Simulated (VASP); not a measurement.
# Which magnetic order does NiS take?, part 2 of 5

Wanted: the lowest of several collinear orders of NiS. The start is a cell from a database of measured crystal structures.

VASP 6.6.1, plane waves and PAW; the level of theory is named at each step.

Still holding for the runs below: The magnetic state follows from one typed start and may not be the lowest.

So far, largest spin moment in the PAW sphere (μB): step 2 (magnetic order, 4 atoms, start order ferro) 1.60.

The database entry behind the starting cell differs from later determinations by our own check (about 0.4 % short), so it need not match the best structure at ambient conditions.

### Step 3. Magnetic order, 8 atoms, start order antiferro q=(0,1/2,0)

This step: PBEsol, DFT+U (Ni d 6 eV), spin-polarised, from moments of both signs; plane waves and PAW (Ni, S) (VASP 6.6.1).

System of this step: NiS. It takes space group P6_3/mmc (No. 194, hexagonal). The conventional cell has a = 3.425 Å, b = 3.425 Å, c = 5.340 Å, α = 90.00°, β = 90.00°, γ = 120.00°. Nearest to Ni lie 6 S at 2.39 Å and 2 Ni at 2.67 Å. Nearest to S lie 6 Ni at 2.39 Å. Farther neighbours and most contacts between anions are not listed.

The input, INCAR:

```
SYSTEM = NiS
PREC = Accurate
ENCUT = 350
EDIFF = 1E-06
NELM = 150
ISMEAR = -1
SIGMA = 0.05
LREAL = .FALSE.
ALGO = Normal
GGA = PS
NBANDS = 46
ISPIN = 2
MAGMOM = 2 -2 2 -2 0 0 0 0
LDAU = .TRUE.
LDAUTYPE = 2
LDAUL = 2 -1
LDAUU = 6 0
LDAUJ = 0 0
LDAUPRINT = 1
LASPH = .TRUE.
LMAXMIX = 4
LORBIT = 11
LWAVE = .FALSE.
LCHARG = .TRUE.
KPAR = 4
AMIX = 0.2
BMIX = 1E-04
AMIX_MAG = 0.8
BMIX_MAG = 1E-04
```

The input, POSCAR:

```
NiS
1.0
    3.4250000000      0.0000000000      0.0000000000
   -3.4250000000      5.9322740160      0.0000000000
    0.0000000000      0.0000000000      5.3400000000
Ni S
4 4
Direct
    0.0000000000      0.0000000000      0.0000000000
    0.0000000000      0.5000000000      0.0000000000
    0.0000000000      0.0000000000      0.5000000000
    0.0000000000      0.5000000000      0.5000000000
    0.3333333333      0.3333333334      0.2500000000
    0.3333333333      0.8333333333      0.2500000000
    0.6666666667      0.1666666666      0.7500000000
    0.6666666667      0.6666666666      0.7500000000
```

The input, KPOINTS:

```
Automatic mesh
0
Gamma
10 5 6
0 0 0
```

Potentials, in the order of the species: Ni and S (PBE family, release 64).

Started as:

```
$ mpirun -np 4 vasp_std
```

The log of the run:

```text
[banner, memory and clock lines left out]
running    4 mpi-ranks, on    1 nodes
 distrk:  each k-point on    1 cores,    4 groups
 distr:  one band on    1 cores,    1 groups

 POSCAR found type information on POSCAR NiS
 POSCAR found :  2 types and       8 ions
 [... a notice as in an earlier step ...]

 LDA part: xc-table for (Slater+PW92), standard interpolation
 POSCAR, INCAR and KPOINTS ok, starting setup
 FFT: planning ... GRIDC
 FFT: planning ... GRID_SOFT
 FFT: planning ... GRID
 WAVECAR not read
 entering main loop
       N       E                     dE             d eps       ncg     rms          rms(c)
DAV:   1     0.455193809317E+03    0.45519E+03   -0.21374E+04 13264   0.121E+03
DAV:   2     0.248570632910E+02   -0.43034E+03   -0.40425E+03 13404   0.313E+02
DAV:   3    -0.292529464287E+02   -0.54110E+02   -0.51266E+02 14638   0.126E+02
DAV:   4    -0.315259149452E+02   -0.22730E+01   -0.22473E+01 16162   0.257E+01
DAV:   5    -0.315902782768E+02   -0.64363E-01   -0.64308E-01 16846   0.447E+00    0.294E+01
DAV:   6    -0.308923362259E+02    0.69794E+00   -0.11402E+01 16356   0.602E+01    0.223E+01
DAV:   7    -0.320930271094E+02   -0.12007E+01   -0.24846E+00 17658   0.180E+01    0.160E+01
DAV:   8    -0.329124531186E+02   -0.81943E+00   -0.66205E-01 22124   0.122E+01    0.108E+01
DAV:   9    -0.332029256668E+02   -0.29047E+00   -0.89762E-01 17990   0.220E+01    0.527E+00
DAV:  10    -0.334733703706E+02   -0.27044E+00   -0.93914E-01 19544   0.149E+01    0.239E+00
DAV:  11    -0.334784909664E+02   -0.51206E-02   -0.42321E-01 15592   0.105E+01    0.112E+00
DAV:  12    -0.334902912801E+02   -0.11800E-01   -0.46010E-02 17210   0.246E+00    0.846E-01
DAV:  13    -0.334995374891E+02   -0.92462E-02   -0.59496E-03 21570   0.949E-01    0.467E-01
DAV:  14    -0.335020126915E+02   -0.24752E-02   -0.65830E-03 19460   0.155E+00    0.128E-01
DAV:  15    -0.335028569276E+02   -0.84424E-03   -0.68919E-03 18650   0.518E-01    0.100E-01
DAV:  16    -0.335029426143E+02   -0.85687E-04   -0.43659E-04 15368   0.148E-01    0.937E-02
DAV:  17    -0.335029791910E+02   -0.36577E-04   -0.52318E-05 17962   0.119E-01    0.737E-02
DAV:  18    -0.335030082080E+02   -0.29017E-04   -0.79146E-05 18970   0.174E-01    0.263E-02
DAV:  19    -0.335030291081E+02   -0.20900E-04   -0.46831E-05 19018   0.607E-02    0.179E-02
DAV:  20    -0.335030333067E+02   -0.41986E-05   -0.54113E-06 15642   0.230E-02    0.139E-02
DAV:  21    -0.335030407838E+02   -0.74771E-05   -0.47173E-06 17148   0.341E-02    0.103E-02
DAV:  22    -0.335030460628E+02   -0.52790E-05   -0.69437E-06 18286   0.416E-02    0.722E-03
DAV:  23    -0.335030473796E+02   -0.13168E-05   -0.41922E-06 14052   0.164E-02    0.413E-03
DAV:  24    -0.335030486328E+02   -0.12532E-05   -0.44904E-07  8008   0.185E-02    0.419E-03
DAV:  25    -0.335030490386E+02   -0.40583E-06   -0.14477E-06  9570   0.105E-02
   1 F= -.33503049E+02 E0= -.33501999E+02  d E =-.209925E-02  mag=     0.0000
```

The job ended after 3.3 min (4 MPI ranks of Intel Xeon Platinum 8375C at 2.90GHz (Ice Lake), shared host; peak memory 1.6 GiB; 12 min of CPU time).

Parts of OUTCAR (step 3):

```text
  LATTYP: Found a simple orthorhombic cell.
 ALAT       =     3.4250000000
 B/A-ratio  =     1.5591240876
 C/A-ratio  =     1.7320508076

 Subroutine GETGRP returns: Found  8 space group operations
 (whereof  4 operations were pure point group operations)

The static configuration has the point symmetry C_2h.
 The point group associated with its full space group is D_2h.

 Found     72 irreducible k-points:

   k-points           NKPTS =     72   k-points in BZ     NKDIM =     72   number of bands    NBANDS=     46

   dimension x,y,z NGX =    24 NGY =   42 NGZ =   36
   dimension x,y,z NGXF=    48 NGYF=   84 NGZF=   72

   ENCUT  =  350.0 eV  25.72 Ry    5.07 a.u.   5.22 10.45  8.15*2*pi/ulx,y,z

   NELECT =      64.0000    total number of electrons

atom =   1  type =  1  l = 2

 onsite density matrix

spin component  1

  0.9784 -0.0000 -0.0000 -0.0208 -0.0000
 -0.0000  0.9957  0.0009 -0.0000 -0.0197
 -0.0000  0.0009  0.9672 -0.0000 -0.0003
 -0.0208 -0.0000 -0.0000  0.9924 -0.0000
 -0.0000 -0.0197 -0.0003 -0.0000  0.9758

spin component  2

  0.7502  0.0000 -0.0000  0.3039  0.0000
  0.0000  0.5374  0.0175  0.0000  0.3286
 -0.0000  0.0175  0.9613 -0.0000 -0.0145
  0.3039  0.0000 -0.0000  0.5203  0.0000
  0.0000  0.3286 -0.0145  0.0000  0.7021

 occupancies and eigenvectors

  o =  0.2802  v =  0.0000  0.0000  0.0000  0.0000  0.0000  0.0000 -0.7879  0.0333 -0.0000  0.6149      0.0000  0.0000  0.0000  0.0000  0.0000  0.0000  0.0000  0.0000  0.0000  0.0000
  o =  0.3103  v =  0.0000  0.0000  0.0000  0.0000  0.0000  0.5684  0.0000 -0.0000 -0.8227 -0.0000      0.0000  0.0000  0.0000  0.0000  0.0000  0.0000  0.0000  0.0000  0.0000  0.0000
  o =  0.9585  v =  0.0000  0.0000  0.0000  0.0000  0.0000 -0.0000 -0.6105 -0.1731 -0.0000 -0.7729      0.0000  0.0000  0.0000  0.0000  0.0000  0.0000  0.0000  0.0000  0.0000  0.0000
  o =  0.9602  v =  0.0000  0.0000  0.0000  0.0000  0.0000  0.8227 -0.0000 -0.0000  0.5684 -0.0000      0.0000  0.0000  0.0000  0.0000  0.0000  0.0000  0.0000  0.0000  0.0000  0.0000
  o =  0.9621  v =  0.0000  0.0000  0.0000  0.0000  0.0000 -0.0000  0.0807 -0.9843 -0.0000  0.1568      0.0000  0.0000  0.0000  0.0000  0.0000  0.0000  0.0000  0.0000  0.0000  0.0000
  o =  0.9635  v = -0.8120  0.0000 -0.0000 -0.5836 -0.0000  0.0000  0.0000  0.0000  0.0000  0.0000      0.0000  0.0000  0.0000  0.0000  0.0000  0.0000  0.0000  0.0000  0.0000  0.0000
  o =  0.9637  v =  0.0000  0.5234 -0.0674 -0.0000  0.8494  0.0000  0.0000  0.0000  0.0000  0.0000      0.0000  0.0000  0.0000  0.0000  0.0000  0.0000  0.0000  0.0000  0.0000  0.0000
  o =  0.9672  v =  0.0000  0.0155  0.9975 -0.0000  0.0696  0.0000  0.0000  0.0000  0.0000  0.0000      0.0000  0.0000  0.0000  0.0000  0.0000  0.0000  0.0000  0.0000  0.0000  0.0000
  o =  1.0074  v =  0.5836  0.0000 -0.0000 -0.8120 -0.0000  0.0000  0.0000  0.0000  0.0000  0.0000      0.0000  0.0000  0.0000  0.0000  0.0000  0.0000  0.0000  0.0000  0.0000  0.0000
  o =  1.0078  v =  0.0000  0.8520  0.0233 -0.0000 -0.5231  0.0000  0.0000  0.0000  0.0000  0.0000      0.0000  0.0000  0.0000  0.0000  0.0000  0.0000  0.0000  0.0000  0.0000  0.0000

atom =   2  type =  1  l = 2

 onsite density matrix

spin component  1

  0.7502  0.0000 -0.0000  0.3039  0.0000
  0.0000  0.5374  0.0175 -0.0000  0.3286
 -0.0000  0.0175  0.9613  0.0000 -0.0145
  0.3039 -0.0000  0.0000  0.5203  0.0000
  0.0000  0.3286 -0.0145  0.0000  0.7021

spin component  2

  0.9784 -0.0000 -0.0000 -0.0208  0.0000
 -0.0000  0.9957  0.0009  0.0000 -0.0197
 -0.0000  0.0009  0.9672  0.0000 -0.0003
 -0.0208  0.0000  0.0000  0.9924 -0.0000
  0.0000 -0.0197 -0.0003 -0.0000  0.9758

 occupancies and eigenvectors

  o =  0.2802  v =  0.0000 -0.7879  0.0333 -0.0000  0.6149  0.0000  0.0000  0.0000  0.0000  0.0000      0.0000  0.0000  0.0000  0.0000  0.0000  0.0000  0.0000  0.0000  0.0000  0.0000
  o =  0.3103  v = -0.5684  0.0000 -0.0000  0.8227  0.0000  0.0000  0.0000  0.0000  0.0000  0.0000      0.0000  0.0000  0.0000  0.0000  0.0000  0.0000  0.0000  0.0000  0.0000  0.0000
  o =  0.9585  v =  0.0000  0.6105  0.1731 -0.0000  0.7729  0.0000  0.0000  0.0000  0.0000  0.0000      0.0000  0.0000  0.0000  0.0000  0.0000  0.0000  0.0000  0.0000  0.0000  0.0000
  o =  0.9602  v = -0.8227  0.0000  0.0000 -0.5684 -0.0000  0.0000  0.0000  0.0000  0.0000  0.0000      0.0000  0.0000  0.0000  0.0000  0.0000  0.0000  0.0000  0.0000  0.0000  0.0000
  o =  0.9621  v =  0.0000  0.0807 -0.9843 -0.0000  0.1568  0.0000  0.0000  0.0000  0.0000  0.0000      0.0000  0.0000  0.0000  0.0000  0.0000  0.0000  0.0000  0.0000  0.0000  0.0000
  o =  0.9635  v =  0.0000  0.0000  0.0000  0.0000  0.0000 -0.8120  0.0000 -0.0000 -0.5836  0.0000      0.0000  0.0000  0.0000  0.0000  0.0000  0.0000  0.0000  0.0000  0.0000  0.0000
  o =  0.9637  v =  0.0000  0.0000  0.0000  0.0000  0.0000  0.0000  0.5234 -0.0674  0.0000  0.8494      0.0000  0.0000  0.0000  0.0000  0.0000  0.0000  0.0000  0.0000  0.0000  0.0000
  o =  0.9672  v =  0.0000  0.0000  0.0000  0.0000  0.0000  0.0000 -0.0155 -0.9975  0.0000 -0.0696      0.0000  0.0000  0.0000  0.0000  0.0000  0.0000  0.0000  0.0000  0.0000  0.0000
  o =  1.0074  v =  0.0000  0.0000  0.0000  0.0000  0.0000  0.5836  0.0000 -0.0000 -0.8120  0.0000      0.0000  0.0000  0.0000  0.0000  0.0000  0.0000  0.0000  0.0000  0.0000  0.0000
[...]
o =  0.3103  v =  0.5684  0.0000  0.0000  0.8227  0.0000  0.0000  0.0000  0.0000  0.0000  0.0000      0.0000  0.0000  0.0000  0.0000  0.0000  0.0000  0.0000  0.0000  0.0000  0.0000
  o =  0.9585  v =  0.0000  0.6105 -0.1731 -0.0000 -0.7729  0.0000  0.0000  0.0000  0.0000  0.0000      0.0000  0.0000  0.0000  0.0000  0.0000  0.0000  0.0000  0.0000  0.0000  0.0000
  o =  0.9602  v =  0.8227 -0.0000  0.0000 -0.5684  0.0000  0.0000  0.0000  0.0000  0.0000  0.0000      0.0000  0.0000  0.0000  0.0000  0.0000  0.0000  0.0000  0.0000  0.0000  0.0000
  o =  0.9621  v = -0.0000  0.0807  0.9843  0.0000 -0.1568  0.0000  0.0000  0.0000  0.0000  0.0000      0.0000  0.0000  0.0000  0.0000  0.0000  0.0000  0.0000  0.0000  0.0000  0.0000
  o =  0.9635  v =  0.0000  0.0000  0.0000  0.0000  0.0000  0.8120  0.0000  0.0000 -0.5836 -0.0000      0.0000  0.0000  0.0000  0.0000  0.0000  0.0000  0.0000  0.0000  0.0000  0.0000
  o =  0.9637  v =  0.0000  0.0000  0.0000  0.0000  0.0000  0.0000 -0.5234 -0.0674 -0.0000  0.8494      0.0000  0.0000  0.0000  0.0000  0.0000  0.0000  0.0000  0.0000  0.0000  0.0000
  o =  0.9672  v =  0.0000  0.0000  0.0000  0.0000  0.0000  0.0000 -0.0155  0.9975 -0.0000  0.0696      0.0000  0.0000  0.0000  0.0000  0.0000  0.0000  0.0000  0.0000  0.0000  0.0000
  o =  1.0074  v =  0.0000  0.0000  0.0000  0.0000  0.0000 -0.5836  0.0000 -0.0000 -0.8120  0.0000      0.0000  0.0000  0.0000  0.0000  0.0000  0.0000  0.0000  0.0000  0.0000  0.0000
  o =  1.0078  v =  0.0000  0.0000  0.0000  0.0000  0.0000  0.0000  0.8520 -0.0233  0.0000  0.5231      0.0000  0.0000  0.0000  0.0000  0.0000  0.0000  0.0000  0.0000  0.0000  0.0000

 E-fermi :   8.3600

 spin component 1
 k-point     1 :       0.0000    0.0000    0.0000
  band No.  band energies     occupation
    ...
     28       6.7275      1.00000
     29       7.2564      1.00000
     30       7.2620      1.00000
     31       7.8863      0.99992
     32       8.2661      0.86740
     33       8.4428      0.16036
     34       9.1403      0.00000
     35      10.4881      0.00000
     36      11.0146      0.00000
     37      12.1875      0.00000
    ...

 k-point     2 :       0.1000    0.0000    0.0000
  band No.  band energies     occupation
    ...
     28       6.5336      1.00000
     29       6.7078      1.00000
     30       7.1461      1.00000
     31       7.5563      1.00000
     32       7.9725      0.99957
     33       8.6450      0.00333
     34       9.2122      0.00000
     35      10.2882      0.00000
     36      10.6313      0.00000
     37      12.4869      0.00000
    ...

 k-point     3 :       0.2000    0.0000    0.0000
  band No.  band energies     occupation
    ...
     28       6.0878      1.00000
     29       6.4107      1.00000
     30       6.6364      1.00000
     31       7.1194      1.00000
     32       7.4131      1.00000
     33       9.1120      0.00000
     34       9.3814      0.00000
     35       9.7765      0.00000
     36      10.5653      0.00000
     37      11.6931      0.00000
    ...

 k-point     4 :       0.3000   -0.0000    0.0000
  band No.  band energies     occupation
    ...
     28       5.8492      1.00000
     29       6.0671      1.00000
     30       6.1587      1.00000
     31       6.7288      1.00000
     32       7.3665      1.00000
     33       9.2441      0.00000
     34       9.5177      0.00000
     35       9.6121      0.00000
     36      10.6304      0.00000
     37      11.6866      0.00000
    ...

  Total        0.9885263      1.8893103      1.9675103      0.0000000      0.0000000      0.0000000
  in kB       14.5974083     27.8991409     29.0539082      0.0000000      0.0000000      0.0000000
  external PRESSURE =      23.8501525 kB  Pullay stress =       0.0000000 kB

  energy-cutoff  :      350.00
  volume of cell :      108.50
      direct lattice vectors                 reciprocal lattice vectors
     3.425000000  0.000000000  0.000000000     0.291970803  0.168569422  0.000000000
    -3.425000000  5.932274016  0.000000000     0.000000000  0.168569422  0.000000000
     0.000000000  0.000000000  5.340000000     0.000000000  0.000000000  0.187265918

 POSITION                                       TOTAL-FORCE (eV/Angst)
 -----------------------------------------------------------------------------------
      0.00000      0.00000      0.00000        -0.000000      0.000000      0.000000
     -1.71250      2.96614      0.00000         0.000000      0.000000      0.000000
      0.00000      0.00000      2.67000        -0.000000      0.000000      0.000000
     -1.71250      2.96614      2.67000         0.000000      0.000000      0.000000
     -0.00000      1.97742      1.33500        -0.000000     -0.062719     -0.000000
     -1.71250      4.94356      1.33500        -0.000000     -0.062719      0.000000
      1.71250      0.98871      4.00500         0.000000      0.062719      0.000000
      0.00000      3.95485      4.00500         0.000000      0.062719     -0.000000
 -----------------------------------------------------------------------------------
    total drift:                               -0.000000      0.000000      0.000000

  FREE ENERGIE OF THE ION-ELECTRON SYSTEM (eV)
  ---------------------------------------------------
  free  energy   TOTEN  =       -33.5030490386 eV

  energy  without entropy=      -33.5009497919  energy(sigma->0) =      -33.50199942

 total charge
# of ion       s       p       d       tot
------------------------------------------
    1        0.388   0.471   8.352   9.212
    2        0.388   0.471   8.352   9.212
    3        0.388   0.471   8.352   9.212
    4        0.388   0.471   8.352   9.212
    5        1.324   2.407   0.000   3.730
    6        1.324   2.407   0.000   3.730
    7        1.324   2.407   0.000   3.730
    8        1.324   2.407   0.000   3.730
--------------------------------------------------
tot          6.849  11.512  33.407  51.768

 magnetization (x)
# of ion       s       p       d       tot
------------------------------------------
    1        0.000   0.002   1.437   1.440
    2       -0.000  -0.002  -1.437  -1.440
    3        0.000   0.002   1.437   1.440
    4       -0.000  -0.002  -1.437  -1.440
    5       -0.008  -0.060   0.000  -0.068
    6        0.008   0.060   0.000   0.068
    7        0.008   0.060   0.000   0.068
    8       -0.008  -0.060   0.000  -0.068
--------------------------------------------------
tot          0.000   0.000  -0.000  -0.000

[... 6 further parts left out ...]
```

The gap is read on the k-mesh alone, so it is an upper bound where the band edges lie off the mesh.

This step gave:

```yaml
electronic_cycles: 25
electrons: 64
free_energy_toten: -33.50 eV
energy_at_zero_smearing: -33.50 eV
fermi_energy: 8.36 eV
metallic: no
gap_on_the_k_mesh: 0.1765 eV
least_direct_gap_on_the_k_mesh: 0.1767 eV
```

Spin moment in the PAW sphere by atom:

| atom | spin moment in the PAW sphere (μB) |
| --- | --- |
| Ni1 | 1.44 |
| Ni2 | -1.44 |
| Ni3 | 1.44 |
| Ni4 | -1.44 |
| S5 | -0.07 |
| S6 | 0.07 |
| S7 | 0.07 |
| S8 | -0.07 |

Force by atom:

| atom | x (eV/Å) | y (eV/Å) | z (eV/Å) | size |
| --- | --- | --- | --- | --- |
| Ni1 | 0.0000 | 0.0000 | 0.0000 | 0.0000 |
| Ni2 | 0.0000 | 0.0000 | 0.0000 | 0.0000 |
| Ni3 | 0.0000 | 0.0000 | 0.0000 | 0.0000 |
| Ni4 | 0.0000 | 0.0000 | 0.0000 | 0.0000 |
| S5 | 0.0000 | -0.0627 | 0.0000 | 0.0627 |
| S6 | 0.0000 | -0.0627 | 0.0000 | 0.0627 |
| S7 | 0.0000 | 0.0627 | 0.0000 | 0.0627 |
| S8 | 0.0000 | 0.0627 | 0.0000 | 0.0627 |

Spin density in the bc plane at fractional x = 0.000, with atoms of Ni within 0.2 Å of it.

Values in e/Å³, 8 rows by 16 columns, each cell a mean:
```
 1.0  0.4  0.0  0.0  0.0  0.0 -0.1 -0.8 -1.0 -0.4  0.0  0.0  0.0  0.0  0.1  0.8
 0.0  0.0  0.0  0.0  0.0  0.0  0.0  0.0  0.0  0.0  0.0  0.0  0.0  0.0  0.0  0.0
 0.0  0.0  0.0  0.0  0.0  0.0  0.0  0.0  0.0  0.0  0.0  0.0  0.0  0.0  0.0  0.0
 1.6  0.5  0.0  0.0  0.0  0.0 -0.2 -1.2 -1.6 -0.6  0.0  0.0  0.0  0.0  0.2  1.2
 1.0  0.4  0.0  0.0  0.0  0.0 -0.1 -0.8 -1.0 -0.4  0.0  0.0  0.0  0.0  0.1  0.8
 0.0  0.0  0.0  0.0  0.0  0.0  0.0  0.0  0.0  0.0  0.0  0.0  0.0  0.0  0.0  0.0
 0.0  0.0  0.0  0.0  0.0  0.0  0.0  0.0  0.0  0.0  0.0  0.0  0.0  0.0  0.0  0.1
 1.6  0.6  0.0  0.0  0.0  0.0 -0.2 -1.2 -1.6 -0.6  0.0  0.0  0.0  0.0  0.2  1.2
```
Columns run along b (6.9 Å), rows up along c (5.3 Å). Atoms in or near the plane, at fractional coordinates: Ni at (0.00, 0.00), Ni at (0.50, 0.00), Ni at (0.00, 0.50), Ni at (0.50, 0.50).

Valence density in the bc plane at fractional x = 0.000, with atoms of Ni within 0.2 Å of it. It is the smooth field of the valence electrons, not physical close to the nuclei.

Values in units of 1e0 e/Å³, 8 rows by 16 columns, each cell a mean:
```
5.9 1.9 0.3 0.2 0.2 0.3 0.8 4.1 5.8 1.9 0.3 0.2 0.2 0.3 0.8 4.1
0.4 0.3 0.3 0.4 0.4 0.3 0.3 0.3 0.4 0.3 0.3 0.4 0.4 0.3 0.3 0.3
0.9 0.4 0.3 0.3 0.4 0.3 0.3 0.6 0.8 0.4 0.3 0.4 0.4 0.3 0.3 0.6
8.9 2.9 0.4 0.2 0.2 0.2 1.2 6.4 8.8 3.0 0.4 0.2 0.2 0.2 1.1 6.3
6.0 1.9 0.3 0.2 0.2 0.3 0.8 4.2 5.8 1.9 0.3 0.2 0.2 0.3 0.8 4.2
0.4 0.3 0.3 0.4 0.4 0.3 0.3 0.3 0.4 0.3 0.3 0.4 0.4 0.3 0.3 0.3
0.9 0.4 0.3 0.3 0.4 0.3 0.3 0.7 0.9 0.4 0.3 0.4 0.4 0.3 0.3 0.7
8.9 2.9 0.4 0.2 0.2 0.2 1.2 6.4 8.8 3.0 0.4 0.2 0.2 0.2 1.1 6.4
```
Columns run along b (6.9 Å), rows up along c (5.3 Å). Atoms in or near the plane, at fractional coordinates: Ni at (0.00, 0.00), Ni at (0.50, 0.00), Ni at (0.00, 0.50), Ni at (0.50, 0.50).

The largest moment at the end is 1.44 μB, and the moments of the cell sum to 0.00 μB.

[end of part 2 of 5]

[Lines on the potential files, build, host, timing and source positions are cut from VASP's logs without a mark.]

[Logs are printed without paths, hosts, clocks, repeated set-up lines and the standing remarks that a program may print on its own settings, such as how far it seeks lower states.]

[Hosts, paths, dates, database ids (printed as entryN), source tags and the programs' standing remarks are cut or masked in the printed files.]

[Runs that stopped without an error message from VASP are left out.]

[In band tables of VASP the shares of atoms and orbitals are scaled to a sum of 1 inside the atoms' spheres.]
